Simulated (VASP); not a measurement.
**PbS in VASP 6.6.1, single-point calculation**

INCAR

```
IBRION = -1
AMIX = 1.5
IMIX = 1
LREAL = .FALSE.
EDIFF = 1E-7
GGA = PE
NSW = 0
LWAVE = .FALSE.
NBANDS = 17
ENCUT = 520
ISMEAR = -1
LASPH = .TRUE.
NELM = 51
SIGMA = 0.02
PREC = Accurate
ISIF = 2
LCHARG = .FALSE.
BMIX = 0.0001
```

KPOINTS

```
KPOINTS created by Atomic Simulation Environment
0
Gamma
8 8 8
0 0 0
```

POSCAR

```
Pb S
 1.0000000000000000
     0.0000000000000000    3.0768496564999999    2.9648249019000001
     3.0768496564999999    0.0000000000000000    2.9648249019000001
     3.0768496564999999    3.0768496564999999    0.0000000000000000
 Pb  S
   1   1
Cartesian
  0.0000000000000000  0.0000000000000000  0.0000000000000000
  3.0768496564999999  3.0768496564999999  2.9648249019000001
```

The recommended PBE PAW datasets give the neutral cell 20 valence electrons.

Command

```
mpirun -np 1 vasp_std
```

OSZICAR

```
N       E                     dE             d eps       ncg     rms          rms(c)
DAV:   1     0.158593720044E+03    0.15859E+03   -0.95581E+03  2014   0.120E+03
DAV:   2     0.310507803978E+01   -0.15549E+03   -0.14980E+03  2160   0.312E+02
DAV:   3    -0.898263292217E+01   -0.12088E+02   -0.12005E+02  2564   0.917E+01
DAV:   4    -0.928759303869E+01   -0.30496E+00   -0.30471E+00  2610   0.162E+01
DAV:   5    -0.929889138302E+01   -0.11298E-01   -0.11297E-01  2910   0.304E+00    0.422E+00
DAV:   6    -0.152151508451E+02   -0.59163E+01   -0.45416E+01  3048   0.406E+01    0.137E+01
DAV:   7    -0.808382705415E+02   -0.65623E+02   -0.55789E+02  3872   0.131E+02    0.585E+01
DAV:   8    -0.342540008498E+03   -0.26170E+03   -0.24439E+03  2318   0.443E+02    0.957E+01
DAV:   9    -0.139658683150E+04   -0.10540E+04   -0.13789E+04  3825   0.621E+02    0.172E+03
DAV:  10    -0.499818810053E+04   -0.36016E+04   -0.54378E+04  3541   0.808E+02    0.253E+03
...
DAV:  43    -0.131062761054E+05   -0.13451E+04   -0.11603E+05  3204   0.173E+03    0.175E+03
DAV:  44    -0.117545139488E+05    0.13518E+04   -0.84422E+04  3883   0.799E+02    0.176E+03
DAV:  45    -0.130313245623E+05   -0.12768E+04   -0.11519E+05  3172   0.170E+03    0.174E+03
DAV:  46    -0.117070428437E+05    0.13243E+04   -0.84896E+04  3892   0.745E+02    0.174E+03
DAV:  47    -0.131152298602E+05   -0.14082E+04   -0.11649E+05  3212   0.171E+03    0.174E+03
DAV:  48    -0.117337064704E+05    0.13815E+04   -0.84114E+04  3900   0.698E+02    0.175E+03
DAV:  49    -0.131380757213E+05   -0.14044E+04   -0.11648E+05  3244   0.172E+03    0.175E+03
DAV:  50    -0.117693241170E+05    0.13688E+04   -0.85547E+04  3916   0.632E+02    0.174E+03
DAV:  51    -0.130348732889E+05   -0.12655E+04   -0.11488E+05  3188   0.173E+03
   1 F= -.13034873E+05 E0= -.13034873E+05  d E =-.723309E-03
```

Standard output (part)

```
POSCAR found type information on POSCAR PbS
 POSCAR found :  2 types and       2 ions
 LDA part: xc-table for (Slater+PW92), standard interpolation
 POSCAR, INCAR and KPOINTS ok, starting setup
 WAVECAR not read
 entering main loop
|     The electronic self-consistency was not achieved in the given           |
|     number of steps (NELM). The forces and other quantities evaluated       |
|     might not be reliable so examine the results carefully. If you find     |
|     spurious results, we suggest increasing NELM, if you were close to      |
|     convergence or switching to a different ALGO or adjusting the           |
|     density mixing parameters otherwise.                                    |
```

It didn't converge.

Find the fault in these files.

Mixing far too strong. It didn't converge.

Cost: the VASP run behind this (2 atoms in its input) lasted 3.1 min of wall time on one MPI rank of Intel Xeon Platinum 8488C. The host was shared with other jobs, which can slow a run.
